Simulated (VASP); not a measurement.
VASP runs on GeF$_{4}$ (space group I-43m) share one base input (PBE GGA, plane waves, VASP's PBE PAW potentials (set 64)) and change the settings named in each case.

File KPOINTS:
```
Automatic mesh
0
Gamma
5 5 5
0 0 0
```

### INCAR
```
SYSTEM  =  GeF4
PREC  =  Accurate; ENCUT  =  520; LREAL  =  .FALSE.
LASPH  =  .TRUE.
EDIFF  =  1E-6; NELM  =  100; ALGO  =  Normal
LMAXMIX  =  4
ISMEAR  =  0; SIGMA  =  0.05
GGA  =  PE
ISIF  =  2
LWAVE  =  .FALSE.; LCHARG  =  .FALSE.
```

File POSCAR:
```
GeF4
1
   -2.6560000000     2.6560000000     2.6560000000
    2.6560000000    -2.6560000000     2.6560000000
    2.6560000000     2.6560000000    -2.6560000000
Ge F
1 4
Direct
  0.0000000000   0.0000000000   0.0000000000
  0.0000000000   0.6305800000   0.0000000000
  0.3694200000   0.3694200000   0.3694200000
  0.6305800000   0.0000000000   0.0000000000
  0.0000000000   0.0000000000   0.6305800000
```

POTCAR, in this order: Ge_d F (PBE.64 set). Program: vasp_std.

```tsv
change	pressure (GPa)	electronic steps
base run	4.29	14
EDIFF = 1E-2	3.96	9
EDIFF = 1E-3	4.94	10
EDIFF = 1E-4	4.27	11
EDIFF = 1E-5	4.31	12
EDIFF = 1E-8	4.30	17
```

At EDIFF = 1E-2 and 1E-3 the pressure isn't converged: it falls below the tightest run's 4.30 GPa in the first case and above it in the second. From 1E-4 on it stays between 4.27 and 4.31 GPa.

Left out are runs that ran out of time, are held back, or changed the cell or the kind of run, fixed moments of cells without a moment, rows past the twelfth, gaps on odd meshes, pressures of charged cells and columns that move by less than the noise.

The structure comes from a computed database's GeF4 entry (I-43m); how it stands against other phases isn't given here. The cell was not relaxed at this level.
